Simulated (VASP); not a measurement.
# SiF (P6_3/mmc) in VASP: notebook

One crystal, SiF, is run at these levels: PBE; tasks: single point.

Everything below comes from runs of VASP 6.6.1. Logs are shortened: lines on timing, memory, paths and dates and some standing lists are left out, and cuts for length are marked.

### Step 1. The structure

Symmetry: P6_3/mmc, No. 194, hexagonal system. The conventional cell has a = 3.133 Å, b = 3.133 Å, c = 10.323 Å, α = 90.00°, β = 90.00°, γ = 120.00°. Around Si (site symmetry 3m) lie 6 F at 2.22 Å. Around F (site symmetry -3m) lie 6 Si at 2.22 Å. F (site symmetry -6m2) has 6 Si at 2.22 Å as nearest neighbours.

The cell was built by a generator and needn't be a form met in nature.

### Step 2. Single point, PBE

Input file INCAR:

```
ALGO = Fast
EDIFF = 1E-6
ENCUT = 520
GGA = PE
ISIF = 2
ISMEAR = 0
LASPH = True
LCHARG = False
LREAL = False
LWAVE = False
NBANDS = 32
NELM = 100
PREC = Accurate
SIGMA = 0.1
```

Input file KPOINTS:

```
k-points
0
Gamma
  6 6 2
```

Input file POSCAR:

```
SiF
1.0
    3.1326857900      0.0000000000      0.0000000000
   -1.5663429000      2.7129854800      0.0000000000
    0.0000000000      0.0000000000     10.3227612300
Si F
4 4
Direct
    0.6666666700      0.3333333300      0.1250000000
    0.6666666700      0.3333333300      0.3750000000
    0.3333333300      0.6666666700      0.6250000000
    0.3333333300      0.6666666700      0.8750000000
    0.0000000000      0.0000000000      0.0000000000
    0.3333333300      0.6666666700      0.2500000000
    0.0000000000      0.0000000000      0.5000000000
    0.6666666700      0.3333333300      0.7500000000
```

Potentials or basis: VASP PAW PBE potentials, release 64 (Si, F).

The run is started by

```bash
> cat potpaw_PBE.64/Si/POTCAR potpaw_PBE.64/F/POTCAR > POTCAR
> mpirun -np 1 vasp_std > vasp.out
```

OUTCAR:

```text
EDIFF = 1E-6
   ENCUT = 520
   GGA = PE
   ISIF = 2
   ISMEAR = 0
   LASPH = True
   LREAL = False
   NELM = 100
   PREC = Accurate

 ion  position               nearest neighbor table
   1  0.667  0.333  0.125-   6 2.22   5 2.22   6 2.22   5 2.22   5 2.22   6 2.22   2 2.58
   2  0.667  0.333  0.375-   6 2.22   7 2.22   6 2.22   7 2.22   7 2.22   6 2.22   1 2.58
   3  0.333  0.667  0.625-   8 2.22   7 2.22   8 2.22   7 2.22   7 2.22   8 2.22   4 2.58
   4  0.333  0.667  0.875-   8 2.22   5 2.22   8 2.22   5 2.22   5 2.22   8 2.22   3 2.58
   5  0.000  0.000  0.000-   1 2.22   4 2.22   1 2.22   4 2.22   1 2.22   4 2.22
   6  0.333  0.667  0.250-   1 2.22   2 2.22   1 2.22   2 2.22   1 2.22   2 2.22
   7  0.000  0.000  0.500-   2 2.22   3 2.22   2 2.22   3 2.22   2 2.22   3 2.22
   8  0.667  0.333  0.750-   3 2.22   4 2.22   3 2.22   4 2.22   3 2.22   4 2.22

  LATTYP: Found a hexagonal cell.
 ALAT       =     3.1326857900
 C/A-ratio  =     3.2951792558

  Lattice vectors:

 A1 = (   3.1326857900,   0.0000000000,   0.0000000000)
 A2 = (  -1.5663429000,   2.7129854800,   0.0000000000)
 A3 = (   0.0000000000,   0.0000000000,  10.3227612300)

Analysis of symmetry for initial positions (statically):
=====================================================================
 Subroutine PRICEL returns:
 Original cell was already a primitive cell.

 Routine SETGRP: Setting up the symmetry group for a
 hexagonal supercell.

 Subroutine GETGRP returns: Found 24 space group operations
 (whereof 12 operations were pure point group operations)
 out of a pool of 24 trial point group operations.

The static configuration has the point symmetry D_3d.
 The point group associated with its full space group is D_6h.

Analysis of symmetry for dynamics (positions and initial velocities):
=====================================================================
 Subroutine PRICEL returns:
 Original cell was already a primitive cell.

 Routine SETGRP: Setting up the symmetry group for a
 hexagonal supercell.

 Subroutine GETGRP returns: Found 24 space group operations
 (whereof 12 operations were pure point group operations)
 out of a pool of 24 trial point group operations.

The dynamic configuration has the point symmetry D_3d.
 The point group associated with its full space group is D_6h.

 Subroutine INISYM returns: Found 24 space group operations
 (whereof 12 operations are pure point group operations),
 and found     1 'primitive' translations

----------------------------------------------------------------------------------------

                                     Primitive cell

  volume of cell :      87.7324

  direct lattice vectors                    reciprocal lattice vectors
     3.132685790  0.000000000  0.000000000     0.319214906  0.184298812  0.000000000
    -1.566342900  2.712985480  0.000000000     0.000000000  0.368597623  0.000000000
     0.000000000  0.000000000 10.322761230     0.000000000  0.000000000  0.096873305

  length of vectors
     3.132685790  3.132685796 10.322761230     0.368597624  0.368597623  0.096873305

  position of ions in fractional coordinates (direct lattice)
     0.666666670  0.333333330  0.125000000
     0.666666670  0.333333330  0.375000000
     0.333333330  0.666666670  0.625000000
     0.333333330  0.666666670  0.875000000
     0.000000000  0.000000000  0.000000000
     0.333333330  0.666666670  0.250000000
     0.000000000  0.000000000  0.500000000
     0.666666670  0.333333330  0.750000000

  ion indices of the primitive-cell ions
   primitive index   ion index
                 1           1
                 2           2
                 3           3
                 4           4
                 5           5
                 6           6
                 7           7
                 8           8

----------------------------------------------------------------------------------------

 KPOINTS: k-points

Automatic generation of k-mesh.
 Grid dimensions read from file:
 generate k-points for:    6    6    2

 Generating k-lattice:

  Cartesian coordinates                     Fractional coordinates (reciprocal lattice)
     0.053202484  0.030716469  0.000000000     0.166666667  0.000000000  0.000000000
     0.000000000  0.061432937  0.000000000     0.000000000  0.166666667  0.000000000
     0.000000000  0.000000000  0.048436653     0.000000000  0.000000000  0.500000000

  Length of vectors
     0.061432937  0.061432937  0.048436653

  Shift w.r.t. Gamma in fractional coordinates (k-lattice)
     0.000000000  0.000000000  0.000000000

 Subroutine IBZKPT returns following result:
 ===========================================

 Found     14 irreducible k-points:

 Following reciprocal coordinates:
            Coordinates               Weight
  0.000000  0.000000  0.000000      1.000000
  0.166667 -0.000000  0.000000      6.000000
  0.333333  0.000000  0.000000      6.000000
  0.500000  0.000000  0.000000      3.000000
  0.166667  0.166667  0.000000      6.000000
  0.333333  0.166667  0.000000     12.000000
  0.333333  0.333333  0.000000      2.000000
  0.000000  0.000000  0.500000      1.000000
  0.166667 -0.000000  0.500000      6.000000
  0.333333  0.000000  0.500000      6.000000
  0.500000  0.000000  0.500000      3.000000
  0.166667  0.166667  0.500000      6.000000
  0.333333  0.166667  0.500000     12.000000
  0.333333  0.333333  0.500000      2.000000
   k-points           NKPTS =     14   k-points in BZ     NKDIM =     14   number of bands    NBANDS=     32
   number of dos      NEDOS =    301   number of ions     NIONS =      8
   total plane-waves  NPLWV =  46080
   dimension x,y,z NGX =    24 NGY =   24 NGZ =   80
   dimension x,y,z NGXF=    48 NGYF=   48 NGZF=  160
   ions per type =               4   4
   NGX,Y,Z   is equivalent  to a cutoff of  12.74, 12.74, 12.88 a.u.
   NGXF,Y,Z  is equivalent  to a cutoff of  25.47, 25.47, 25.77 a.u.
 SYSTEM =  unknown system
   PREC   = accura    normal or accurate (medium, high low for compatibility)
   ISTART =      0    job   : 0-new  1-cont  2-samecut
   ICHARG =      2    charge: 1-file 2-atom 10-const
   ISPIN  =      1    spin polarized calculation?
   LNONCOLLINEAR =      F non collinear calculations
   LSORBIT =      F    spin-orbit coupling
   LASPH  =      T    aspherical Exc in radial PAW
   ENCUT  =  520.0 eV  38.22 Ry    6.18 a.u.   5.82  5.82 19.19*2*pi/ulx,y,z
   NELM   =    100;   NELMIN=  2; NELMDL= -5     # of ELM steps
   EDIFF  = 0.1E-05   stopping-criterion for ELM
   LREAL  =      F    real-space projection
   EDIFFG = 0.1E-04   stopping-criterion for IOM
   NSW    =      0    number of steps for IOM
   IBRION =     -1    ionic relax: 0-MD 1-quasi-New 2-CG
   NFREE  =      0    steps in history (QN), initial steepest desc. (CG)
   ISIF   =      2    stress and relaxation
   ISYM   =      2    0-nonsym 1-usesym 2-fastsym
   POTIM  = 0.5000    time-step for ionic-motion
   TEBEG  =    0.0;   TEEND  =   0.0 temperature during run
   PSTRESS=    0.0 pullay stress
   NELECT =      44.0000    total number of electrons
   NUPDOWN=      -1.0000    fix difference up-down
   EMIN   =  10.00;   EMAX   =-10.00  energy-range for DOS
   EFERMI =   0.00;   METHOD = LEGACY
   ISMEAR =     0;   SIGMA  =   0.10  broadening in eV -4-tet -1-fermi 0-gaus
   EFERMI_NEDOS =   21; number of points for ismear=-14 and -15
   IALGO  =     68    algorithm
   IMIX   =      4    mixing-type and parameters
     AMIX     =   0.40;   BMIX     =  1.00
     AMIX_MAG =   1.60;   BMIX_MAG =  1.00
  volume/ion in A,a.u.               =      10.97        74.01
  Fermi-wavevector in a.u.,A,eV,Ry     =   1.300686  2.457939 23.018105  1.691783
  Thomas-Fermi vector in A             =   2.431868
   LORBIT       =      0    0 simple, 1 ext, 2 COOP (PROOUT), +10 PAW based schemes
   GGA     = PE    functional components
   LHFCALC =     F    Hartree Fock is set to
   AEXX    =    0.0000 exact exchange contribution
   IVDW    =     0    specifies the selected vdW correction
   LEPSILON=     F    determine dielectric tensor
   LRPA    =     F    only Hartree local field effects (RPA)
 non-spin polarized calculation
 RMM-DIIS sequential band-by-band and
 Gauss-broadening in eV      SIGMA  =   0.10
  energy-cutoff  :      520.00
  volume of cell :       87.73
 maximum number of plane-waves:      2384
 NGX is ok and might be reduce to    24
   NGX = 11   NGY = 11   NGZ = 39

 number of electron      43.9999964 magnetization

 Free energy of the ion-electron system (eV)
  ---------------------------------------------------
  ext. energy  EPLUGINS =         0.00000000
  ---------------------------------------------------
  free energy    TOTEN  =       -26.14017956 eV

  energy without entropy =      -26.13446379  energy(sigma->0) =      -26.13732167

 E-fermi :   9.8172     XC(G=0): -11.3105

 val. band max:        9.7104254046   @ k =   0.3333   0.3333   0.0000
 cond. band min:       9.9226738828   @ k =   0.5000   0.0000   0.0000
 fundamental gap:      0.2122484782
 Fermi energy:         9.8172445056

 k-point     1 :       0.0000    0.0000    0.0000
  band No.  band energies     occupation
      1     -18.0492      2.00000
      2     -17.9051      2.00000
      3     -17.6353      2.00000
      4     -17.4745      2.00000
      5      -2.8622      2.00000
      6      -1.8255      2.00000
[... 24 lines left out ...]
     31      15.9420      0.00000
     32      15.9426      0.00000

 k-point     2 :       0.1667   -0.0000    0.0000
  band No.  band energies     occupation
      1     -17.9419      2.00000
      2     -17.8238      2.00000
      3     -17.5523      2.00000
      4     -17.4224      2.00000
      5      -2.4737      2.00000
      6      -1.8429      2.00000
[... 24 lines left out ...]
     31      14.7690      0.00000
     32      15.3240      0.00000
[... 383 lines left out ...]
     31      13.9856      0.00000
     32      13.9856      0.00000

 k-point    14 :       0.3333    0.3333    0.5000
  band No.  band energies     occupation
      1     -17.5287      2.00000
      2     -17.5287      2.00000
      3     -17.2491      2.00000
      4     -17.2491      2.00000
      5      -2.1656      2.00000
      6      -2.1656      2.00000
[... 24 lines left out ...]
     31      14.3218      0.00000
     32      14.3218      0.00000

------------------------ aborting loop because EDIFF is reached ----------------------------------------

  FORCE on cell =-STRESS in cart. coord.  units (eV):
  Direction    XX          YY          ZZ          XY          YZ          ZX
  --------------------------------------------------------------------------------------
  -------------------------------------------------------------------------------------
  Total       29.7623429     29.7623430     31.1486868     -0.0000001      0.0000000     -0.0000000
  in kB      543.5224784    543.5224799    568.8400101     -0.0000010      0.0000000     -0.0000000
  external PRESSURE =     551.9616561 kB  Pullay stress =       0.0000000 kB

 VOLUME and BASIS-vectors are now :
 -----------------------------------------------------------------------------
  energy-cutoff  :      520.00
  volume of cell :       87.73
      direct lattice vectors                 reciprocal lattice vectors
     3.132685790  0.000000000  0.000000000     0.319214906  0.184298812  0.000000000
    -1.566342900  2.712985480  0.000000000     0.000000000  0.368597623  0.000000000
     0.000000000  0.000000000 10.322761230     0.000000000  0.000000000  0.096873305

 POSITION                                       TOTAL-FORCE (eV/Angst)
 -----------------------------------------------------------------------------------
      1.56634      0.90433      1.29035         0.000000     -0.000000      0.016702
      1.56634      0.90433      3.87104         0.000000     -0.000000     -0.016702
     -0.00000      1.80866      6.45173         0.000000     -0.000000      0.016702
     -0.00000      1.80866      9.03242         0.000000      0.000000     -0.016702
      0.00000      0.00000      0.00000         0.000000     -0.000000      0.000000
     -0.00000      1.80866      2.58069        -0.000000      0.000000      0.000000
      0.00000      0.00000      5.16138         0.000000     -0.000000      0.000000
      1.56634      0.90433      7.74207         0.000000      0.000000      0.000000
 -----------------------------------------------------------------------------------
    total drift:                                0.000010     -0.000006      0.000015

  FREE ENERGIE OF THE ION-ELECTRON SYSTEM (eV)
  ---------------------------------------------------
  free  energy   TOTEN  =       -26.1401795553 eV

  energy  without entropy=      -26.1344637885  energy(sigma->0) =      -26.13732167
```

Run time: 15 s. Hardware: 1 thread of Intel Xeon 6975P-C (Granite Rapids), shared host; peak memory 0.2 GiB.

What came out:

| Item | Value |
| --- | --- |
| Free energy | -26.1402 eV |
| Pressure | 55.2 GPa |
| Largest force | 0.017 eV/Å |
| Band gap on the k mesh | none (metal or under the smearing width) |

Forces on the atoms (eV/Å):
```
Si   0.000  0.000  0.017
Si   0.000  0.000 -0.017
Si   0.000  0.000  0.017
Si   0.000  0.000 -0.017
F    0.000  0.000  0.000
F    0.000  0.000  0.000
F    0.000  0.000  0.000
F    0.000  0.000  0.000
```

Levels at points of the mesh, in eV from the Fermi level:
```csv
k point,band 20,band 21,band 22,band 23,band 24,band 25
"(0.00, 0.00, 0.00)",-3.44,-1.70,1.23,1.86,3.36,3.36
"(0.50, 0.00, 0.00)",-2.83,-2.54,-0.43,0.11,1.04,1.12
"(0.00, 0.00, 0.50)",-4.38,-0.55,-0.55,3.58,3.58,3.58
"(0.50, 0.00, 0.50)",-3.47,-1.45,-1.45,0.73,0.73,1.38
```

Caveat: the k mesh is coarse (spacing up to 0.39 Å⁻¹), so the values aren't converged; the pressure on the cell as given is tens of GPa.

### Step 3. Single point, PBE (cell x1)

Input file INCAR:

```
PREC     = Accurate       # precision mode
ENCUT    = 520            # plane-wave cutoff, eV
EDIFF    = 1E-6           # SCF threshold, eV
ISMEAR   = 0              # smearing method
SIGMA    = 0.2            # smearing width, eV
LREAL    = F              # projectors in reciprocal space
LASPH    = T              # aspherical terms in the spheres
NELM     = 80             # most SCF steps
ALGO     = Fast           # electronic algorithm
ISIF     = 2              # what is computed and relaxed
LWAVE    = F              # write WAVECAR
LCHARG   = T              # write CHGCAR
GGA      = PE             # functional
LELF     = T              # ELF
LVHAR    = T            
NBANDS   = 32             # bands
```

Input file KPOINTS:

```
Automatic mesh
0
Gamma
  6 6 4
```

Input file POSCAR:

```
SiF
1.0
    4.0277585916      0.0000000000      0.0000000000
   -2.0138792958      3.4881412607      0.0000000000
    0.0000000000      0.0000000000      8.0556233901
Si F
4 4
Direct
    0.6666666667      0.3333333333      0.0953717659
    0.6666666667      0.3333333333      0.4046282341
    0.3333333333      0.6666666667      0.5953717659
    0.3333333333      0.6666666667      0.9046282341
    0.0000000000      1.0000000000      0.0000000000
    0.3333333333      0.6666666667      0.2500000000
    0.0000000000      0.0000000000      0.5000000000
    0.6666666667      0.3333333333      0.7500000000
```

Potentials or basis: VASP PAW PBE potentials, release 64 (Si, F).

The run is started by

```bash
> cat potpaw_PBE.64/Si/POTCAR potpaw_PBE.64/F/POTCAR > POTCAR
> mpirun -np 1 vasp_std > vasp.out
```

Run time: 36 s. Hardware: 1 thread of Intel Xeon 6975P-C (Granite Rapids), shared host; peak memory 0.23 GiB.

The run converged. Its results:

```
Free energy            : -33.7925 eV
Pressure               : -0.3 GPa
Band gap on the k mesh : none (metal or under the smearing width)
```

Forces on the atoms (eV/Å):
```
Si   0.000  0.000  0.002
Si   0.000  0.000 -0.002
Si   0.000  0.000  0.002
Si   0.000  0.000 -0.002
F    0.000  0.000  0.000
F    0.000  0.000  0.000
F    0.000  0.000  0.000
F    0.000  0.000  0.000
```

Stress tensor (GPa, compression positive):
```
-0.19  0.00  0.00
 0.00 -0.19  0.00
 0.00  0.00 -0.48
```

Levels at points of the mesh, in eV from the Fermi level:
```tsv
k point	band 18	band 19	band 20	band 21	band 22	band 23	band 24	band 25	band 26	band 27
(0.00, 0.00, 0.00)	-4.32	-3.09	-2.21	-0.78	0.31	0.31	0.56	0.56	3.00	3.27
(0.50, 0.00, 0.00)	-3.50	-3.12	-2.36	-2.09	-0.50	1.59	1.67	2.12	2.50	2.82
(0.00, 0.00, 0.50)	-4.24	-3.15	-3.15	0.42	0.42	0.42	0.42	1.69	1.69	4.22
(0.50, 0.00, 0.50)	-3.53	-3.12	-3.12	-0.48	-0.48	1.41	1.41	1.62	1.62	4.05
```

### Step 4. Single point, PBE

This run uses another cell than the first one, of 14.15 Å³/atom, 1.290 times its volume.

Input file INCAR:

```
SYSTEM = SiF
PREC = Accurate ; ENCUT = 520
EDIFF = 1E-6 ; ISMEAR = 0
SIGMA = 0.1 ; LREAL = .FALSE.
LASPH = .TRUE. ; NELM = 100
ALGO = Fast ; ISIF = 2
LWAVE = .FALSE. ; LCHARG = .FALSE.
GGA = PE ; NBANDS = 32
```

Input file KPOINTS:

```
Automatic mesh
0
G
  12 12 6
  0 0 0
```

Edit POSCAR of step 3 so:

```diff
@@ -12,3 +12,3 @@
     0.3333333333      0.6666666667      0.9046282341
-    0.0000000000      1.0000000000      0.0000000000
+    0.0000000000      0.0000000000      0.0000000000
     0.3333333333      0.6666666667      0.2500000000
```

The run is started by

```bash
> cat potpaw_PBE.64/Si/POTCAR potpaw_PBE.64/F/POTCAR > POTCAR
> mpirun -np 1 vasp_std > vasp.out
```

Wall time 4.6 min (1 thread of Intel Xeon Platinum 8488C (Sapphire Rapids), shared host); peak memory 0.34 GiB.

It converged, with:

| Quantity | Value |
| --- | --- |
| Free energy | -33.7756 eV |
| Pressure | -0.2 GPa |
| Largest force | 0.004 eV/Å |
| Band gap on the k mesh | none (metal or under the smearing width) |

Forces in eV/Å, atoms in the order of the input:
```
Si   0.000  0.000  0.004
Si   0.000  0.000 -0.004
Si   0.000  0.000  0.004
Si   0.000  0.000 -0.004
F    0.000  0.000  0.000
F    0.000  0.000  0.000
F    0.000  0.000  0.000
F    0.000  0.000  0.000
```

Levels at points of the mesh, in eV from the Fermi level:
| k point | band 19 | band 20 | band 21 | band 22 | band 23 | band 24 | band 25 | band 26 |
| --- | --- | --- | --- | --- | --- | --- | --- | --- |
| (0.00, 0.00, 0.00) | -3.12 | -2.22 | -0.80 | 0.29 | 0.29 | 0.55 | 0.55 | 2.99 |
| (0.50, 0.00, 0.00) | -3.14 | -2.38 | -2.10 | -0.51 | 1.58 | 1.66 | 2.10 | 2.48 |
| (0.00, 0.00, 0.50) | -3.17 | -3.17 | 0.41 | 0.41 | 0.41 | 0.41 | 1.68 | 1.68 |
| (0.50, 0.00, 0.50) | -3.14 | -3.14 | -0.49 | -0.49 | 1.39 | 1.39 | 1.60 | 1.60 |

### Step 5. The runs side by side

```tsv
cell	k mesh	smearing	mesh quality	gap on the mesh (eV)	pressure (GPa)
P6_3/mmc, 10.97 Å³/atom	6 × 6 × 2	gaussian 0.1 eV	coarse	none	55.2
cell x1	6 × 6 × 4	gaussian 0.2 eV	not flagged	none	-0.3
P6_3/mmc, 14.15 Å³/atom	12 × 12 × 6	gaussian 0.1 eV	not flagged	none	-0.2
```

Alike in all rows: task single point; level PBE; potentials or basis VASP PAW PBE potentials, release 64 (Si, F); no spin polarisation; cutoff (eV) 520.

Caveats: some runs use coarse meshes; the pressure on the cell as given is tens of GPa (some runs).

Absolute energies hang on the potentials; compare differences alone.
